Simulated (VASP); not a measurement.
Data:

```
Mg3Sb2
1.0
    2.27902    -3.94737     0.00000
    2.27902     3.94737     0.00000
    0.00000     0.00000     7.17900
Mg Sb
3 2
Direct
  0.00000   0.00000   0.00000
  0.33333   0.66667   0.63293
  0.66667   0.33333   0.36707
  0.33333   0.66667   0.22389
  0.66667   0.33333   0.77611
```

Level of theory: PBEsol GGA, VASP's PBE PAW potentials (set 64) (plane waves; VASP 6.6.1). Settings: 480 eV cut-off, 8×8×4 Γ-centred mesh, Gaussian smearing of 0.050 eV, potentials Mg Sb.

Each row applies one change to this cell, which was relaxed at other settings and keeps the small stress of the first row; at a fixed cut-off the stress holds a Pulay part, so it need not integrate to ΔE exactly. Stress is in GPa, positive when the cell is compressed.

```
change                                            ΔE (meV/atom)    σxx    σyy   σzz  largest shear component, with its sign (GPa)  largest force (eV/Å)
------------------------------------------------  -------------  -----  -----  ----  --------------------------------------------  --------------------
none                                                        0.0  -0.05  -0.05  0.02                                          0.00                 0.010
shear strain γ_xy = +0.5 % with the ions relaxed            0.0  -0.06  -0.06  0.03                                         -0.09                 0.004
shear strain γ_xy = -0.5 % with the ions relaxed            0.0  -0.06  -0.06  0.03                                          0.09                 0.004
shear strain γ_xy = +1.0 % with the ions relaxed            0.1  -0.06  -0.05  0.03                                         -0.18                 0.005
shear strain γ_xy = -1.0 % with the ions relaxed            0.1  -0.06  -0.05  0.03                                          0.18                 0.005
shear strain γ_xy = +1.5 % with the ions relaxed            0.3  -0.06  -0.05  0.03                                         -0.28                 0.005
shear strain γ_xy = -1.5 % with the ions relaxed            0.3  -0.06  -0.05  0.03                                          0.28                 0.005
shear strain γ_xy = +2.0 % with the ions relaxed            0.6  -0.05  -0.05  0.03                                         -0.37                 0.004
shear strain γ_xy = -2.0 % with the ions relaxed            0.6  -0.05  -0.05  0.03                                          0.37                 0.004
shear strain γ_xy = +2.5 % with the ions relaxed            0.9  -0.05  -0.04  0.03                                         -0.46                 0.003
shear strain γ_xy = -2.5 % with the ions relaxed            0.9  -0.05  -0.04  0.03                                          0.46                 0.003
shear strain γ_xy = +3.0 % with the ions relaxed            1.3  -0.04  -0.03  0.03                                         -0.55                 0.005
shear strain γ_xy = -3.0 % with the ions relaxed            1.3  -0.04  -0.03  0.03                                          0.55                 0.005
```

Failed runs are left out, and for metals the shear rows, which the mesh's noise covers.

The compound is Mg3Sb2 in the a-la2o3 structure.
